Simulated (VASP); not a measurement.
# Ac (Fm-3m) in VASP: single point with PBEsol

Aim: the single point of Ac with PBEsol.

Program: VASP 6.6.1. These are calculated values, not measurements. Logs are shortened: lines on timing, memory, paths and dates and some standing lists are left out, and cuts for length are marked.

## 1. The cell of the first run

The structure is cubic, space group Fm-3m (No. 225). Conventional cell: a = 5.311 Å, b = 5.311 Å, c = 5.311 Å, α = 90.00°, β = 90.00°, γ = 90.00°. Within 4.9 Å of Ac (site symmetry m-3m) lie 12 Ac at 3.76 Å.

## 2. Single point, PBEsol

The input, INCAR:

```
PREC = Accurate
ENCUT = 500
EDIFF = 1E-6
ISMEAR = -1
SIGMA = 0.13605693000000002
LREAL = F
LASPH = T
NELM = 200
ALGO = Normal
ISIF = 2
LWAVE = F
LCHARG = F
GGA = PS
NBANDS = 12
GGA_COMPAT = F
LMAXMIX = 6
```

The input, KPOINTS:

```
regular mesh
0
Gamma
  11 11 11
```

The input, POSCAR:

```
Ac
1.0
    0.0000000000      2.6553469825      2.6553469825
    2.6553469825      0.0000000000      2.6553469825
    2.6553469825      2.6553469825      0.0000000000
Ac
1
Direct
    0.0000000000      0.0000000000      0.0000000000
```

Potentials or basis: VASP PAW PBE potentials, release 64 (Ac).

Command:

```console
cat potpaw_PBE.64/Ac/POTCAR > POTCAR
mpirun -np 1 vasp_std > vasp.out
```

OUTCAR:

```text
PREC = Accurate
   ENCUT = 500
   EDIFF = 1E-6
   ISMEAR = -1
   LREAL = F
   LASPH = T
   NELM = 200
   ISIF = 2
   GGA = PS

 ion  position               nearest neighbor table
   1  0.000  0.000  0.000-

  LATTYP: Found a face centered cubic cell.
 ALAT       =     5.3106939650

  Lattice vectors:

 A1 = (   0.0000000000,   2.6553469825,   2.6553469825)
 A2 = (   2.6553469825,   0.0000000000,   2.6553469825)
 A3 = (   2.6553469825,   2.6553469825,   0.0000000000)

Analysis of symmetry for initial positions (statically):
=====================================================================
 Subroutine PRICEL returns:
 Original cell was already a primitive cell.

 Routine SETGRP: Setting up the symmetry group for a
 face centered cubic supercell.

 Subroutine GETGRP returns: Found 48 space group operations
 (whereof 48 operations were pure point group operations)
 out of a pool of 48 trial point group operations.

The static configuration has the point symmetry O_h .

Analysis of symmetry for dynamics (positions and initial velocities):
=====================================================================
 Subroutine PRICEL returns:
 Original cell was already a primitive cell.

 Routine SETGRP: Setting up the symmetry group for a
 face centered cubic supercell.

 Subroutine GETGRP returns: Found 48 space group operations
 (whereof 48 operations were pure point group operations)
 out of a pool of 48 trial point group operations.

The dynamic configuration has the point symmetry O_h .

 Subroutine INISYM returns: Found 48 space group operations
 (whereof 48 operations are pure point group operations),
 and found     1 'primitive' translations

----------------------------------------------------------------------------------------

                                     Primitive cell

  volume of cell :      37.4450

  direct lattice vectors                    reciprocal lattice vectors
     0.000000000  2.655346982  2.655346982    -0.188299308  0.188299308  0.188299308
     2.655346982  0.000000000  2.655346982     0.188299308 -0.188299308  0.188299308
     2.655346982  2.655346982  0.000000000     0.188299308  0.188299308 -0.188299308

  length of vectors
     3.755227715  3.755227715  3.755227715     0.326143969  0.326143969  0.326143969

  position of ions in fractional coordinates (direct lattice)
     0.000000000  0.000000000  0.000000000

  ion indices of the primitive-cell ions
[... 74 lines left out ...]
   EDIFF  = 0.1E-05   stopping-criterion for ELM
   LREAL  =      F    real-space projection
   EDIFFG = 0.1E-04   stopping-criterion for IOM
   NSW    =      0    number of steps for IOM
   IBRION =     -1    ionic relax: 0-MD 1-quasi-New 2-CG
   NFREE  =      0    steps in history (QN), initial steepest desc. (CG)
   ISIF   =      2    stress and relaxation
   ISYM   =      2    0-nonsym 1-usesym 2-fastsym
   POTIM  = 0.5000    time-step for ionic-motion
   TEBEG  =    0.0;   TEEND  =   0.0 temperature during run
   PSTRESS=    0.0 pullay stress
   NELECT =      11.0000    total number of electrons
   NUPDOWN=      -1.0000    fix difference up-down
   EMIN   =  10.00;   EMAX   =-10.00  energy-range for DOS
   EFERMI =   0.00;   METHOD = LEGACY
   ISMEAR =    -1;   SIGMA  =   0.14  broadening in eV -4-tet -1-fermi 0-gaus
   EFERMI_NEDOS =   21; number of points for ismear=-14 and -15
   IALGO  =     38    algorithm
   IMIX   =      4    mixing-type and parameters
     AMIX     =   0.40;   BMIX     =  1.00
     AMIX_MAG =   1.60;   BMIX_MAG =  1.00
  volume/ion in A,a.u.               =      37.44       252.69
  Fermi-wavevector in a.u.,A,eV,Ry     =   1.088281  2.056553 16.114140  1.184356
  Thomas-Fermi vector in A             =   2.224459
   LORBIT       =      0    0 simple, 1 ext, 2 COOP (PROOUT), +10 PAW based schemes
   GGA     = PS    functional components
   LHFCALC =     F    Hartree Fock is set to
   AEXX    =    0.0000 exact exchange contribution
   IVDW    =     0    specifies the selected vdW correction
   LEPSILON=     F    determine dielectric tensor
   LRPA    =     F    only Hartree local field effects (RPA)
 non-spin polarized calculation
  energy-cutoff  :      500.00
  volume of cell :       37.44
 maximum number of plane-waves:       963
   NGX = 13   NGY = 13   NGZ = 13

 number of electron      11.0000001 magnetization

 Free energy of the ion-electron system (eV)
  ---------------------------------------------------
  ext. energy  EPLUGINS =         0.00000000
  ---------------------------------------------------
  free energy    TOTEN  =        -4.48776223 eV

  energy without entropy =       -4.39506310  energy(sigma->0) =       -4.44141267

 E-fermi :   7.5172     XC(G=0): -10.2893

 val. band max:        7.5132909847   @ k =  -0.4545   0.2727   0.0000
 cond. band min:       7.5278264568   @ k =  -0.3636   0.3636   0.0000
 fundamental gap:      0.0145354720
 Fermi energy:         7.5171864057

 k-point     1 :       0.0000    0.0000    0.0000
  band No.  band energies     occupation
      1     -27.7840      2.00000
      2      -6.5256      2.00000
      3      -6.5256      2.00000
      4      -6.5256      2.00000
      5       3.2317      2.00000
      6       9.2187      0.00001
      7       9.2187      0.00001
      8       9.2187      0.00001
      9       9.9986      0.00000
     10      11.7241      0.00000
     11      11.7241      0.00000
     12      11.7241      0.00000
[... 331 lines left out ...]
 k-point    24 :      -0.1818    0.1818    0.0000
  band No.  band energies     occupation
      1     -27.6534      2.00000
      2      -7.8306      2.00000
      3      -7.0753      2.00000
      4      -6.6625      2.00000
      5       5.7638      1.99999
      6       7.6984      0.41763
      7       8.5951      0.00072
      8       9.9240      0.00000
      9       9.9944      0.00000
     10      11.8660      0.00000
     11      12.1658      0.00000
     12      12.8971      0.00000

 [... further k-points ...]
[... 5 lines left out ...]
  --------------------------------------------------------------------------------------
  -------------------------------------------------------------------------------------
  Total        0.9533261      0.9533261      0.9533261     -0.0000000      0.0000000      0.0000000
  in kB       40.7904236     40.7904236     40.7904236     -0.0000000      0.0000000      0.0000000
  external PRESSURE =      40.7904236 kB  Pullay stress =       0.0000000 kB

 VOLUME and BASIS-vectors are now :
 -----------------------------------------------------------------------------
  energy-cutoff  :      500.00
  volume of cell :       37.44
      direct lattice vectors                 reciprocal lattice vectors
     0.000000000  2.655346982  2.655346982    -0.188299308  0.188299308  0.188299308
     2.655346982  0.000000000  2.655346982     0.188299308 -0.188299308  0.188299308
     2.655346982  2.655346982  0.000000000     0.188299308  0.188299308 -0.188299308

 POSITION                                       TOTAL-FORCE (eV/Angst)
 -----------------------------------------------------------------------------------
      0.00000      0.00000      0.00000         0.000000      0.000000      0.000000
 -----------------------------------------------------------------------------------
    total drift:                                0.000000      0.000000      0.000000

  FREE ENERGIE OF THE ION-ELECTRON SYSTEM (eV)
  ---------------------------------------------------
  free  energy   TOTEN  =        -4.4877622312 eV

  energy  without entropy=       -4.3950631010  energy(sigma->0) =       -4.44141267
```

stdout:

```text
POSCAR found type information on POSCAR Ac
 POSCAR found :  1 types and       1 ions
 scaLAPACK will be used
 -----------------------------------------------------------------------------
|                                                                             |
|                                                                             |
|     You enforced a specific xc type in the INCAR file but a different       |
|     I HOPE YOU KNOW WHAT YOU ARE DOING!                                     |
|                                                                             |
 -----------------------------------------------------------------------------

 LDA part: xc-table for (Slater+PW92), standard interpolation
 POSCAR, INCAR and KPOINTS ok, starting setup
 FFT: planning ... GRIDC
 FFT: planning ... GRID_SOFT
 FFT: planning ... GRID
 WAVECAR not read
 entering main loop
```

It took 52 s on 1 thread of Intel Xeon 8259CL, shared host; peak memory 0.18 GiB.

What came out:

```yaml
Free_energy: -4.4878 eV
Pressure: 4.1 GPa
```

Levels at points of the mesh, in eV from the Fermi level:
| k point | band 1 | band 2 | band 3 | band 4 | band 5 | band 6 | band 7 | band 8 | band 9 | band 10 |
| --- | --- | --- | --- | --- | --- | --- | --- | --- | --- | --- |
| (0.00, 0.00, 0.00) | -35.30 | -14.04 | -14.04 | -14.04 | -4.29 | 1.70 | 1.70 | 1.70 | 2.48 | 4.21 |

Caveat: the PAW data sets were made with another functional, which shifts forces and pressure a little; spin-orbit coupling is left out, which moves the levels of the heavy elements.
